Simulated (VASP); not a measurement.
# TiOs (R-3m) in VASP: notebook

Runs on TiOs. Level: PBEsol. Tasks: single point, relaxation of volume and atoms at fixed shape.

All numbers are computed with VASP 6.6.1; they aren't measurements. Logs are shortened: lines on timing, memory, paths and dates and some standing lists are left out, and cuts for length are marked.

### Step 1. The cell of the first run

The structure is trigonal, space group R-3m (No. 166). The conventional cell has a = 2.751 Å, b = 2.751 Å, c = 13.476 Å, α = 90.00°, β = 90.00°, γ = 120.00°. Os (site symmetry -3m) has 6 Os at 2.75 Å and 6 Ti at 2.75 Å within 3.6 Å. Within 3.6 Å of Ti (site symmetry -3m) lie 6 Os at 2.75 Å and 6 Ti at 2.75 Å.

### Step 2. Single point, PBEsol

The input, INCAR:

```
SYSTEM = TiOs
PREC     = Accurate       ! precision mode
ENCUT    = 600            ! plane-wave cutoff, eV
EDIFF    = 1E-6           ! SCF threshold, eV
ISMEAR   = -1             ! smearing method
SIGMA    = 0.05           ! smearing width, eV
LREAL    = .FALSE.        ! projectors in reciprocal space
LASPH    = .TRUE.         ! aspherical terms in the spheres
NELM     = 120            ! most SCF steps
ALGO     = Normal         ! electronic algorithm
ISIF     = 2              ! what is computed and relaxed
LWAVE    = .FALSE.        ! write WAVECAR
LCHARG   = .FALSE.        ! write CHGCAR
GGA      = PS             ! functional
NBANDS   = 50             ! bands
GGA_COMPAT= .FALSE.
```

The input, KPOINTS:

```
regular mesh
0
G
  4 4 4
  0 0 0
```

The input, POSCAR:

```
TiOs
1.0
    0.0000000000      3.8900762348      3.8900762348
    3.8900762348      0.0000000000      3.8900762348
    3.8900762348      3.8900762348      0.0000000000
Os Ti
4 4
Direct
    0.0000000000      0.0000000000      0.0000000000
    0.0000000000      0.0000000000      0.5000000000
    0.0000000000      0.5000000000      0.0000000000
    0.0000000000      0.5000000000      0.5000000000
    0.5000000000      0.0000000000      0.0000000000
    0.5000000000      0.0000000000      0.5000000000
    0.5000000000      0.5000000000      0.0000000000
    0.5000000000      0.5000000000      0.5000000000
```

Potentials or basis: VASP PAW PBE potentials, release 64 (Os, Ti_sv).

Started as:

```
$ cat potpaw_PBE.64/Os/POTCAR potpaw_PBE.64/Ti_sv/POTCAR > POTCAR
$ mpirun -np 1 vasp_std > vasp.out
```

OUTCAR:

```text
SYSTEM = TiOs
   PREC = Accurate
   ENCUT = 600
   EDIFF = 1E-6
   ISMEAR = -1
   LREAL = .FALSE.
   LASPH = .TRUE.
   NELM = 120
   ISIF = 2
   GGA = PS

 ion  position               nearest neighbor table
   1  0.000  0.000  0.000-   2 2.75   3 2.75   5 2.75   2 2.75   4 2.75   6 2.75   3 2.75   4 2.75
                             7 2.75   5 2.75   6 2.75   7 2.75
   2  0.000  0.000  0.500-   1 2.75   4 2.75   6 2.75   1 2.75   3 2.75   5 2.75   3 2.75   4 2.75
                             8 2.75   5 2.75   6 2.75   8 2.75
   3  0.000  0.500  0.000-   1 2.75   4 2.75   7 2.75   2 2.75   4 2.75   8 2.75   1 2.75   2 2.75
                             5 2.75   5 2.75   7 2.75   8 2.75
   4  0.000  0.500  0.500-   2 2.75   3 2.75   8 2.75   1 2.75   3 2.75   7 2.75   1 2.75   2 2.75
                             6 2.75   6 2.75   7 2.75   8 2.75
   5  0.500  0.000  0.000-   1 2.75   6 2.75   7 2.75   2 2.75   6 2.75   8 2.75   3 2.75   7 2.75
                             8 2.75   1 2.75   2 2.75   3 2.75
   6  0.500  0.000  0.500-   2 2.75   5 2.75   8 2.75   1 2.75   5 2.75   7 2.75   4 2.75   7 2.75
                             8 2.75   1 2.75   2 2.75   4 2.75
   7  0.500  0.500  0.000-   3 2.75   5 2.75   8 2.75   4 2.75   6 2.75   8 2.75   1 2.75   5 2.75
                             6 2.75   1 2.75   3 2.75   4 2.75
   8  0.500  0.500  0.500-   4 2.75   6 2.75   7 2.75   3 2.75   5 2.75   7 2.75   2 2.75   5 2.75
                             6 2.75   2 2.75   3 2.75   4 2.75

  LATTYP: Found a face centered cubic cell.
 ALAT       =     7.7801524696

  Lattice vectors:

 A1 = (   0.0000000000,   3.8900762348,   3.8900762348)
 A2 = (   3.8900762348,   0.0000000000,   3.8900762348)
 A3 = (   3.8900762348,   3.8900762348,   0.0000000000)

Analysis of symmetry for initial positions (statically):
=====================================================================
 Subroutine PRICEL returns following result:

  LATTYP: Found a trigonal (rhomboedric) cell.
 ALAT       =     4.7643509179
 COS(alpha) =     0.8333333333

  Lattice vectors:

 A1 = (   1.9450381174,  -1.9450381174,  -3.8900762348)
 A2 = (   3.8900762348,  -1.9450381174,  -1.9450381174)
 A3 = (   1.9450381174,  -3.8900762348,  -1.9450381174)

   4 primitive cells build up your supercell.

 Routine SETGRP: Setting up the symmetry group for a
 face centered cubic supercell.

 Subroutine GETGRP returns: Found 12 space group operations
[... 118 lines left out ...]
   EDIFFG = 0.1E-04   stopping-criterion for IOM
   NSW    =      0    number of steps for IOM
   IBRION =     -1    ionic relax: 0-MD 1-quasi-New 2-CG
   NFREE  =      0    steps in history (QN), initial steepest desc. (CG)
   ISIF   =      2    stress and relaxation
   ISYM   =      2    0-nonsym 1-usesym 2-fastsym
   POTIM  = 0.5000    time-step for ionic-motion
   TEBEG  =    0.0;   TEEND  =   0.0 temperature during run
   PSTRESS=    0.0 pullay stress
   NELECT =      80.0000    total number of electrons
   NUPDOWN=      -1.0000    fix difference up-down
   EMIN   =  10.00;   EMAX   =-10.00  energy-range for DOS
   EFERMI =   0.00;   METHOD = LEGACY
   ISMEAR =    -1;   SIGMA  =   0.05  broadening in eV -4-tet -1-fermi 0-gaus
   EFERMI_NEDOS =   21; number of points for ismear=-14 and -15
   IALGO  =     38    algorithm
   IMIX   =      4    mixing-type and parameters
     AMIX     =   0.40;   BMIX     =  1.00
     AMIX_MAG =   1.60;   BMIX_MAG =  1.00
  volume/ion in A,a.u.               =      14.72        99.31
  Fermi-wavevector in a.u.,A,eV,Ry     =   1.439252  2.719791 28.183722  2.071445
  Thomas-Fermi vector in A             =   2.558128
   LORBIT       =      0    0 simple, 1 ext, 2 COOP (PROOUT), +10 PAW based schemes
   GGA     = PS    functional components
   LHFCALC =     F    Hartree Fock is set to
   AEXX    =    0.0000 exact exchange contribution
   IVDW    =     0    specifies the selected vdW correction
   LEPSILON=     F    determine dielectric tensor
   LRPA    =     F    only Hartree local field effects (RPA)
 non-spin polarized calculation
  energy-cutoff  :      600.00
  volume of cell :      117.73
 maximum number of plane-waves:      3972
 NGX is ok and might be reduce to    48
   NGX = 21   NGY = 21   NGZ = 21

 number of electron      80.0000008 magnetization

 Free energy of the ion-electron system (eV)
  ---------------------------------------------------
  ext. energy  EPLUGINS =         0.00000000
  ---------------------------------------------------
  free energy    TOTEN  =       -83.20199074 eV

  energy without entropy =      -83.08397185  energy(sigma->0) =      -83.14298130

 E-fermi :   9.0048     XC(G=0): -13.1569

 val. band max:        9.0037719092   @ k =   0.2500   0.2500   0.0000
 cond. band min:       9.0084357258   @ k =   0.2500   0.0000   0.5000
 fundamental gap:      0.0046638166
 Fermi energy:         9.0047622875

 k-point     1 :       0.0000    0.0000    0.0000
  band No.  band energies     occupation
      1     -47.3096      2.00000
      2     -47.1508      2.00000
      3     -47.1508      2.00000
      4     -47.1508      2.00000
      5     -24.0583      2.00000
      6     -24.0583      2.00000
[... 678 lines left out ...]
     49      10.6796      0.00000
     50      10.7584      0.00000

------------------------ aborting loop because EDIFF is reached ----------------------------------------

  FORCE on cell =-STRESS in cart. coord.  units (eV):
  Direction    XX          YY          ZZ          XY          YZ          ZX
  --------------------------------------------------------------------------------------
  -------------------------------------------------------------------------------------
  Total       -0.0567520     -0.0567520     -0.0567520      5.1083085     -5.1083085      5.1083085
  in kB       -0.7723019     -0.7723019     -0.7723019     69.5157743    -69.5157743     69.5157743
  external PRESSURE =      -0.7723019 kB  Pullay stress =       0.0000000 kB

 VOLUME and BASIS-vectors are now :
 -----------------------------------------------------------------------------
  energy-cutoff  :      600.00
  volume of cell :      117.73
      direct lattice vectors                 reciprocal lattice vectors
     0.000000000  3.890076235  3.890076235    -0.128532185  0.128532185  0.128532185
     3.890076235  0.000000000  3.890076235     0.128532185 -0.128532185  0.128532185
     3.890076235  3.890076235  0.000000000     0.128532185  0.128532185 -0.128532185

 POSITION                                       TOTAL-FORCE (eV/Angst)
 -----------------------------------------------------------------------------------
      0.00000      0.00000      0.00000         0.000000      0.000000     -0.000000
      1.94504      1.94504      0.00000         0.000000      0.000000     -0.000000
      1.94504      0.00000      1.94504         0.000000      0.000000     -0.000000
      3.89008      1.94504      1.94504         0.000000      0.000000     -0.000000
      0.00000      1.94504      1.94504         0.000000     -0.000000     -0.000000
      1.94504      3.89008      1.94504        -0.000000     -0.000000      0.000000
      1.94504      1.94504      3.89008         0.000000     -0.000000     -0.000000
      3.89008      3.89008      3.89008        -0.000000      0.000000      0.000000
 -----------------------------------------------------------------------------------
    total drift:                                0.000000      0.000000      0.000000

  FREE ENERGIE OF THE ION-ELECTRON SYSTEM (eV)
  ---------------------------------------------------
  free  energy   TOTEN  =       -83.2019907353 eV

  energy  without entropy=      -83.0839718550  energy(sigma->0) =      -83.14298130
```

OSZICAR:

```text
N       E                     dE             d eps       ncg     rms          rms(c)
DAV:   1     0.110930527592E+04    0.11093E+04   -0.41296E+04  1316   0.207E+03
DAV:   2     0.743632927394E+02   -0.10349E+04   -0.10031E+04  1300   0.639E+02
DAV:   3    -0.716707626059E+02   -0.14603E+03   -0.13715E+03  2100   0.205E+02
DAV:   4    -0.892601533785E+02   -0.17589E+02   -0.16965E+02  1984   0.624E+01
DAV:   5    -0.902030533743E+02   -0.94290E+00   -0.93644E+00  2048   0.132E+01    0.337E+01
DAV:   6    -0.843294296782E+02    0.58736E+01   -0.18363E+01  1730   0.301E+01    0.157E+01
DAV:   7    -0.863593004813E+02   -0.20299E+01   -0.19729E+01  1894   0.198E+01    0.104E+01
DAV:   8    -0.831589864506E+02    0.32003E+01   -0.95083E+00  1818   0.153E+01    0.186E+00
DAV:   9    -0.832436698643E+02   -0.84683E-01   -0.11522E+00  1892   0.418E+00    0.277E+00
DAV:  10    -0.832002783430E+02    0.43392E-01   -0.19185E-01  1830   0.261E+00    0.555E-01
DAV:  11    -0.832043690611E+02   -0.40907E-02   -0.14984E-02  1692   0.843E-01    0.390E-01
DAV:  12    -0.832018567102E+02    0.25124E-02   -0.47748E-03  1848   0.359E-01    0.129E-01
DAV:  13    -0.832020201898E+02   -0.16348E-03   -0.90129E-04  1880   0.162E-01    0.489E-02
DAV:  14    -0.832019911704E+02    0.29019E-04   -0.97420E-05  2000   0.541E-02    0.125E-02
DAV:  15    -0.832019915231E+02   -0.35262E-06   -0.10815E-05  1584   0.191E-02    0.606E-03
DAV:  16    -0.832019907353E+02    0.78774E-06   -0.10516E-06   902   0.653E-03
   1 F= -.83201991E+02 E0= -.83142981E+02  d E =-.118019E+00
```

It took 2.1 min on 1 thread of Intel Xeon Platinum 8488C (Sapphire Rapids), shared host; peak memory 0.35 GiB.

What came out:

```yaml
Free_energy: -83.2020 eV
Pressure: -0.1 GPa
Band_gap_on_the_k_mesh: zero (bands 40 and 41 overlap by 0.77 eV)
```

Caveat: the PAW data sets were made with another functional, which shifts forces and pressure a little; spin-orbit coupling is left out, which moves the levels of the heavy elements.

### Step 3. Relaxation of volume and atoms at fixed shape, PBEsol

This run uses another cell than the first one, of 15.70 Å³/atom.

The input, INCAR:

```
SYSTEM = TiOs
ALGO = Normal
EDIFF = 1E-7
EDIFFG = -0.02
ENCUT = 600
GGA = PS
GGA_COMPAT = .False.
IBRION = 2
ISIF = 8
ISMEAR = -1
LASPH = .True.
LCHARG = .False.
LREAL = .False.
LWAVE = .False.
NELM = 120
NELMIN = 4
NSW = 80
PREC = Accurate
SIGMA = 0.05
```

The input, KPOINTS:

```
k-points
0
Gamma
  4 4 4
  0 0 0
```

POSCAR: that of step 2 with these lines changed.

```diff
@@ -2,5 +2,5 @@
 1.0
-    0.0000000000      3.8900762348      3.8900762348
-    3.8900762348      0.0000000000      3.8900762348
-    3.8900762348      3.8900762348      0.0000000000
+    0.0000000000      3.9750000000      3.9750000000
+    3.9750000000      0.0000000000      3.9750000000
+    3.9750000000      3.9750000000      0.0000000000
 Os Ti
```

Potentials or basis: VASP PAW PBE potentials, release 64 (Os, Ti_sv).

Started as:

```
$ cat potpaw_PBE.64/Os/POTCAR potpaw_PBE.64/Ti_sv/POTCAR > POTCAR
$ mpirun -np 1 vasp_std > vasp.out
```

It took 8 min on 1 thread of Intel Xeon Platinum 8488C (Sapphire Rapids), shared host; peak memory 0.39 GiB.

The run converged. Its results:

```yaml
Free_energy: -83.2046 eV
Relaxed_volume: 14.72 Å³/atom
Relaxed_cell: a = 5.502 Å, b = 5.502 Å, c = 5.502 Å, α = 60.00°, β = 60.00°, γ = 60.00°
Space_group_after_relaxing_to_0.1_Å: R-3m (No. 166)
Energy_gained_by_relaxing: 46.2 meV/atom
Ionic_steps: 4
Pressure_after_relaxing: -0.1 GPa
Band_gap_on_the_k_mesh: zero (bands 40 and 41 overlap by 0.77 eV)
```

Stress tensor (GPa, compression positive):
```
-0.14  6.95  6.95
 6.95 -0.14 -6.95
 6.95 -6.95 -0.14
```

Step by step:
```
step  energy change (eV)  largest force (eV/Å)  pressure (GPa)  volume (Å³)
   1              0.0000                0.0000          -14.14       125.61
   2              1.7051                0.0000           48.19       102.07
   3             -0.3683                0.0000           -0.80       118.09
   4             -0.3693                0.0000           -0.14       117.77
```

Final structure:
```
Os Ti
1.0
     0.00000    3.89049    3.89049
     3.89049    0.00000    3.89049
     3.89049    3.89049    0.00000
Os Ti
4 4
Direct
  0.00000 0.00000 0.00000
  0.00000 0.00000 0.50000
  0.00000 0.50000 0.00000
  0.00000 0.50000 0.50000
  0.50000 0.00000 0.00000
  0.50000 0.00000 0.50000
  0.50000 0.50000 0.00000
  0.50000 0.50000 0.50000
```

Levels at points of the mesh, in eV from the Fermi level:
```
           k point  band 36  band 37  band 38  band 39  band 40  band 41  band 42  band 43  band 44  band 45
(0.00, 0.00, 0.00)    -0.26    -0.26    -0.22     0.61     0.61     0.61     0.69     2.03     2.03     2.89
(0.50, 0.00, 0.00)    -1.51    -0.20    -0.20    -0.20    -0.20     0.19     0.19     0.19     0.83     0.83
(0.00, 0.50, 0.00)    -0.61    -0.08    -0.08     0.07     0.07     0.19     0.19     0.29     0.29     0.85
(0.50, 0.50, 0.00)    -1.39    -0.63    -0.63    -0.07    -0.07     0.13     0.13     0.48     0.48     0.95
```

Caveat: the PAW data sets were made with another functional, which shifts forces and pressure a little; spin-orbit coupling is left out, which moves the levels of the heavy elements.
